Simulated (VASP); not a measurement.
# TcAu3 (Pm-3m) in VASP: further runs

The runs below take TcAu3 through single point, relaxation of cell and atoms, with PBEsol.

Program: VASP 6.6.1. These are calculated values, not measurements. Logs are shortened: lines on timing, memory, paths and dates and some standing lists are left out, and cuts for length are marked.

### Step 1. The cell of the first run

It takes space group Pm-3m (No. 221, cubic). The conventional cell has a = 4.028 Å, b = 4.028 Å, c = 4.028 Å, α = 90.00°, β = 90.00°, γ = 90.00°. Within 3.8 Å of Au (site symmetry 4/mmm) lie 8 Au at 2.85 Å and 4 Tc at 2.85 Å. Within 3.8 Å of Tc (site symmetry m-3m) lie 12 Au at 2.85 Å.

### Step 2. Single point, PBEsol

Contents of INCAR:

```
PREC = Accurate ; ENCUT = 500
EDIFF = 1E-6 ; ISMEAR = 0
SIGMA = 0.05 ; LREAL = F
LASPH = T ; NELM = 120
ALGO = Normal ; ISIF = 2
LWAVE = F ; LCHARG = F
GGA = PS ; NBANDS = 31
GGA_COMPAT = F
```

Contents of KPOINTS:

```
Automatic mesh
0
Gamma
  6 6 6
```

Contents of POSCAR:

```
TcAu3
1.0
    4.0275495681      0.0000000000      0.0000000000
    0.0000000000      4.0275495681      0.0000000000
    0.0000000000      0.0000000000      4.0275495681
Au Tc
3 1
Direct
    0.0000000000      0.0000000000      0.0000000000
    0.0000000000      0.5000000000      0.5000000000
    0.5000000000      0.0000000000      0.5000000000
    0.5000000000      0.5000000000      0.0000000000
```

Potentials or basis: VASP PAW PBE potentials, release 64 (Au, Tc_pv).

Command:

```sh
cat potpaw_PBE.64/Au/POTCAR potpaw_PBE.64/Tc_pv/POTCAR > POTCAR
mpirun -np 1 vasp_std > vasp.out
```

OUTCAR:

```text
PREC = Accurate
   ENCUT = 500
   EDIFF = 1E-6
   ISMEAR = 0
   LREAL = F
   LASPH = T
   NELM = 120
   ISIF = 2
   GGA = PS

 ion  position               nearest neighbor table
   1  0.000  0.000  0.000-   2 2.85   3 2.85   4 2.85   2 2.85   3 2.85   2 2.85   4 2.85   2 2.85
                             3 2.85   4 2.85   3 2.85   4 2.85
   2  0.000  0.500  0.500-   1 2.85   3 2.85   4 2.85   1 2.85   4 2.85   1 2.85   3 2.85   1 2.85
                             3 2.85   4 2.85   4 2.85   3 2.85
   3  0.500  0.000  0.500-   1 2.85   2 2.85   4 2.85   1 2.85   4 2.85   2 2.85   4 2.85   4 2.85
                             1 2.85   2 2.85   1 2.85   2 2.85
   4  0.500  0.500  0.000-   1 2.85   2 2.85   3 2.85   2 2.85   3 2.85   1 2.85   3 2.85   3 2.85
                             1 2.85   2 2.85   2 2.85   1 2.85

  LATTYP: Found a simple cubic cell.
 ALAT       =     4.0275495681

  Lattice vectors:

 A1 = (   4.0275495681,   0.0000000000,   0.0000000000)
 A2 = (   0.0000000000,   4.0275495681,   0.0000000000)
 A3 = (   0.0000000000,   0.0000000000,   4.0275495681)

Analysis of symmetry for initial positions (statically):
=====================================================================
 Subroutine PRICEL returns:
 Original cell was already a primitive cell.

 Routine SETGRP: Setting up the symmetry group for a
 simple cubic supercell.

 Subroutine GETGRP returns: Found 48 space group operations
 (whereof 16 operations were pure point group operations)
 out of a pool of 48 trial point group operations.

The static configuration has the point symmetry D_4h.
 The point group associated with its full space group is O_h .

Analysis of symmetry for dynamics (positions and initial velocities):
=====================================================================
 Subroutine PRICEL returns:
 Original cell was already a primitive cell.

 Routine SETGRP: Setting up the symmetry group for a
 simple cubic supercell.

 Subroutine GETGRP returns: Found 48 space group operations
 (whereof 16 operations were pure point group operations)
 out of a pool of 48 trial point group operations.

The dynamic configuration has the point symmetry D_4h.
 The point group associated with its full space group is O_h .

 Subroutine INISYM returns: Found 48 space group operations
 (whereof 16 operations are pure point group operations),
 and found     1 'primitive' translations

[... 93 lines left out ...]
   EDIFF  = 0.1E-05   stopping-criterion for ELM
   LREAL  =      F    real-space projection
   EDIFFG = 0.1E-04   stopping-criterion for IOM
   NSW    =      0    number of steps for IOM
   IBRION =     -1    ionic relax: 0-MD 1-quasi-New 2-CG
   NFREE  =      0    steps in history (QN), initial steepest desc. (CG)
   ISIF   =      2    stress and relaxation
   ISYM   =      2    0-nonsym 1-usesym 2-fastsym
   POTIM  = 0.5000    time-step for ionic-motion
   TEBEG  =    0.0;   TEEND  =   0.0 temperature during run
   PSTRESS=    0.0 pullay stress
   NELECT =      46.0000    total number of electrons
   NUPDOWN=      -1.0000    fix difference up-down
   EMIN   =  10.00;   EMAX   =-10.00  energy-range for DOS
   EFERMI =   0.00;   METHOD = LEGACY
   ISMEAR =     0;   SIGMA  =   0.05  broadening in eV -4-tet -1-fermi 0-gaus
   EFERMI_NEDOS =   21; number of points for ismear=-14 and -15
   IALGO  =     38    algorithm
   IMIX   =      4    mixing-type and parameters
     AMIX     =   0.40;   BMIX     =  1.00
     AMIX_MAG =   1.60;   BMIX_MAG =  1.00
  volume/ion in A,a.u.               =      16.33       110.22
  Fermi-wavevector in a.u.,A,eV,Ry     =   1.456420  2.752234 28.860112  2.121158
  Thomas-Fermi vector in A             =   2.573340
   LORBIT       =      0    0 simple, 1 ext, 2 COOP (PROOUT), +10 PAW based schemes
   GGA     = PS    functional components
   LHFCALC =     F    Hartree Fock is set to
   AEXX    =    0.0000 exact exchange contribution
   IVDW    =     0    specifies the selected vdW correction
   LEPSILON=     F    determine dielectric tensor
   LRPA    =     F    only Hartree local field effects (RPA)
 non-spin polarized calculation
 Gauss-broadening in eV      SIGMA  =   0.05
  energy-cutoff  :      500.00
  volume of cell :       65.33
 maximum number of plane-waves:      1675
 NGX is ok and might be reduce to    30
   NGX = 15   NGY = 15   NGZ = 15

 number of electron      46.0000014 magnetization

 Free energy of the ion-electron system (eV)
  ---------------------------------------------------
  ext. energy  EPLUGINS =         0.00000000
  ---------------------------------------------------
  free energy    TOTEN  =       -20.86836662 eV

  energy without entropy =      -20.85488279  energy(sigma->0) =      -20.86162471

 E-fermi :   9.9210     XC(G=0): -13.1524

 val. band max:        9.9102986223   @ k =   0.3333   0.1667   0.1667
 cond. band min:       9.9468160175   @ k =   0.3333   0.3333   0.0000
 fundamental gap:      0.0365173952
 Fermi energy:         9.9210081994

 k-point     1 :       0.0000    0.0000    0.0000
  band No.  band energies     occupation
      1     -28.5537      2.00000
      2     -28.5537      2.00000
      3     -28.5537      2.00000
      4       0.4234      2.00000
      5       2.9347      2.00000
      6       3.1418      2.00000
[... 669 lines left out ...]
     30      14.5880      0.00000
     31      17.1132      0.00000

------------------------ aborting loop because EDIFF is reached ----------------------------------------

  FORCE on cell =-STRESS in cart. coord.  units (eV):
  Direction    XX          YY          ZZ          XY          YZ          ZX
  --------------------------------------------------------------------------------------
  -------------------------------------------------------------------------------------
  Total       -0.1559589     -0.1559589     -0.1559589     -0.0000000      0.0000000      0.0000000
  in kB       -3.8247056     -3.8247056     -3.8247056     -0.0000000      0.0000000      0.0000000
  external PRESSURE =      -3.8247056 kB  Pullay stress =       0.0000000 kB

 VOLUME and BASIS-vectors are now :
 -----------------------------------------------------------------------------
  energy-cutoff  :      500.00
  volume of cell :       65.33
      direct lattice vectors                 reciprocal lattice vectors
     4.027549568  0.000000000  0.000000000     0.248289930  0.000000000  0.000000000
     0.000000000  4.027549568  0.000000000     0.000000000  0.248289930  0.000000000
     0.000000000  0.000000000  4.027549568     0.000000000  0.000000000  0.248289930

 POSITION                                       TOTAL-FORCE (eV/Angst)
 -----------------------------------------------------------------------------------
      0.00000      0.00000      0.00000         0.000000      0.000000      0.000000
      0.00000      2.01377      2.01377         0.000000      0.000000      0.000000
      2.01377      0.00000      2.01377         0.000000      0.000000      0.000000
      2.01377      2.01377      0.00000         0.000000      0.000000      0.000000
 -----------------------------------------------------------------------------------
    total drift:                                0.000000      0.000000     -0.000000

  FREE ENERGIE OF THE ION-ELECTRON SYSTEM (eV)
  ---------------------------------------------------
  free  energy   TOTEN  =       -20.8683666164 eV

  energy  without entropy=      -20.8548827946  energy(sigma->0) =      -20.86162471
```

OSZICAR:

```text
N       E                     dE             d eps       ncg     rms          rms(c)
DAV:   1     0.377957260879E+03    0.37796E+03   -0.24437E+04  1256   0.142E+03
DAV:   2    -0.132020398163E+02   -0.39116E+03   -0.37490E+03  1373   0.362E+02
DAV:   3    -0.230961163658E+02   -0.98941E+01   -0.97009E+01  1366   0.614E+01
DAV:   4    -0.231697836413E+02   -0.73667E-01   -0.73647E-01  1359   0.546E+00
DAV:   5    -0.231706990842E+02   -0.91544E-03   -0.91543E-03  1394   0.628E-01    0.214E+01
DAV:   6    -0.221973221905E+02    0.97338E+00   -0.11478E+01  1324   0.217E+01    0.192E+01
DAV:   7    -0.211518491814E+02    0.10455E+01   -0.48857E+00  1282   0.135E+01    0.760E+00
DAV:   8    -0.209294753812E+02    0.22237E+00   -0.12675E+00  1296   0.703E+00    0.597E+00
DAV:   9    -0.209210975041E+02    0.83779E-02   -0.41395E-01  1289   0.387E+00    0.267E+00
DAV:  10    -0.208688930042E+02    0.52204E-01   -0.14880E-01  1303   0.216E+00    0.186E-01
DAV:  11    -0.208685553458E+02    0.33766E-03   -0.14457E-03  1338   0.219E-01    0.160E-01
DAV:  12    -0.208684062185E+02    0.14913E-03   -0.78049E-04  1317   0.186E-01    0.646E-02
DAV:  13    -0.208683668633E+02    0.39355E-04   -0.72132E-05  1324   0.593E-02    0.101E-02
DAV:  14    -0.208683666164E+02    0.24696E-06   -0.43648E-06  1072   0.129E-02
   1 F= -.20868367E+02 E0= -.20861625E+02  d E =-.134838E-01
```

stdout:

```text
POSCAR found type information on POSCAR AuTc
 POSCAR found :  2 types and       4 ions
 scaLAPACK will be used
 -----------------------------------------------------------------------------
|                                                                             |
|                                                                             |
|     You enforced a specific xc type in the INCAR file but a different       |
|     I HOPE YOU KNOW WHAT YOU ARE DOING!                                     |
|                                                                             |
 -----------------------------------------------------------------------------

 LDA part: xc-table for (Slater+PW92), standard interpolation
 POSCAR, INCAR and KPOINTS ok, starting setup
 FFT: planning ... GRIDC
 FFT: planning ... GRID_SOFT
 FFT: planning ... GRID
 WAVECAR not read
 entering main loop
```

Run time: 60 s. Hardware: 1 thread of Intel Xeon 8481C, shared host; peak memory 0.18 GiB.

What came out:

* Free energy: -20.8684 eV
* Pressure: -0.4 GPa
* Band gap on the k mesh: zero (bands 23 and 24 overlap by 1.48 eV)

Caveat: the PAW data sets were made with another functional, which shifts forces and pressure a little; spin-orbit coupling is left out, which moves the levels of the heavy elements.

### Step 3. Relaxation of cell and atoms, PBEsol

This run uses another cell than the first one, of 16.18 Å³/atom.

Contents of INCAR:

```
PREC = Accurate
ENCUT = 500
EDIFF = 1E-7
ISMEAR = 0
SIGMA = 0.05
LREAL = False
LASPH = True
NELM = 120
ALGO = Normal
ISIF = 3
LWAVE = False
LCHARG = False
GGA = PS
IBRION = 2
NSW = 50
EDIFFG = -0.01
GGA_COMPAT = False
NELMIN = 4
```

Contents of KPOINTS:

```
regular mesh
0
Gamma
  6 6 6
```

Contents of POSCAR:

```
TcAu3
1.0
    4.0150000000      0.0000000000      0.0000000000
    0.0000000000      4.0150000000      0.0000000000
    0.0000000000      0.0000000000      4.0150000000
Au Tc
3 1
Direct
    0.0000000000      0.0000000000      0.0000000000
    0.0000000000      0.5000000000      0.5000000000
    0.5000000000      0.0000000000      0.5000000000
    0.5000000000      0.5000000000      0.0000000000
```

Potentials or basis: VASP PAW PBE potentials, release 64 (Au, Tc_pv).

Command:

```sh
cat potpaw_PBE.64/Au/POTCAR potpaw_PBE.64/Tc_pv/POTCAR > POTCAR
mpirun -np 1 vasp_std > vasp.out
```

It took 79 s on 1 thread of Intel Xeon 8481C, shared host; peak memory 0.19 GiB.

It converged, with:

```
Free energy                           : -20.8678 eV
Relaxed volume                        : 16.30 Å³/atom
Relaxed cell                          : a = 4.025 Å, b = 4.025 Å, c = 4.025 Å, α = 90.00°, β = 90.00°, γ = 90.00°
Space group after relaxing (to 0.1 Å) : Pm-3m (No. 221)
Energy gained by relaxing             : 0.6 meV/atom
Ionic steps                           : 3
Pressure after relaxing               : 0.0 GPa
Band gap on the k mesh                : zero (bands 23 and 24 overlap by 1.48 eV)
```

Step by step:
```csv
step,energy change (eV),largest force (eV/Å),pressure (GPa),volume (Å³)
1,0.0000,0.0000,1.50,64.72
2,0.0061,0.0000,-2.76,66.15
3,-0.0022,0.0000,0.00,65.20
```

Final structure:
```xyz
4
Lattice="4.0249 0.0000 0.0000 0.0000 4.0249 0.0000 0.0000 0.0000 4.0249" Properties=species:S:1:pos:R:3 pbc="T T T"
Au    0.0000    0.0000    0.0000
Au    0.0000    2.0125    2.0125
Au    2.0125    0.0000    2.0125
Tc    2.0125    2.0125    0.0000
```

Levels at points of the mesh, in eV from the Fermi level:
| k point | band 19 | band 20 | band 21 | band 22 | band 23 | band 24 | band 25 | band 26 | band 27 |
| --- | --- | --- | --- | --- | --- | --- | --- | --- | --- |
| (0.00, 0.00, 0.00) | -1.45 | 0.48 | 0.48 | 1.36 | 1.36 | 1.36 | 1.59 | 1.59 | 1.59 |
| (0.50, 0.00, 0.00) | -2.51 | -1.45 | -0.90 | -0.90 | -0.09 | -0.05 | 1.29 | 5.11 | 7.36 |
| (0.50, 0.50, 0.00) | -3.11 | -2.80 | -0.50 | -0.50 | -0.17 | 0.09 | 0.09 | 2.49 | 2.53 |
| (0.50, 0.50, 0.50) | -0.93 | -0.34 | -0.34 | -0.34 | 0.08 | 0.08 | 0.08 | 0.86 | 0.86 |

Caveat: the PAW data sets were made with another functional, which shifts forces and pressure a little; spin-orbit coupling is left out, which moves the levels of the heavy elements.

The gap in the log of VASP goes by the Fermi energy; the results here count the filled bands.